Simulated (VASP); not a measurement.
Data:

```
CELL_PARAMETERS angstrom
      0.00000     2.13195     2.13195
      2.13195     0.00000     2.13195
      2.13195     2.13195     0.00000
ATOMIC_POSITIONS crystal
  Be 0.25000 0.25000 0.25000
  Be 0.75000 0.75000 0.75000
  C  0.00000 0.00000 0.00000
```

Method: vdW-DF2, VASP's PBE PAW potentials (set 64) (plane waves; VASP). Numerical set-up: 520 eV cut-off, 9×9×9 Γ-centred mesh, Gaussian smearing of 0.050 eV, potentials Be C.

Task: Give the stress tensor in GPa (positive for a compressed cell).

Result: 
```
13.34   0.00   0.00
 0.00  13.34   0.00
 0.00   0.00  13.34
```
The pressure is its mean diagonal, 13.34 GPa.

The compound is Be2C in the antifluorite structure. This cell is one point of a volume scan, at 0.94 of the reference volume.
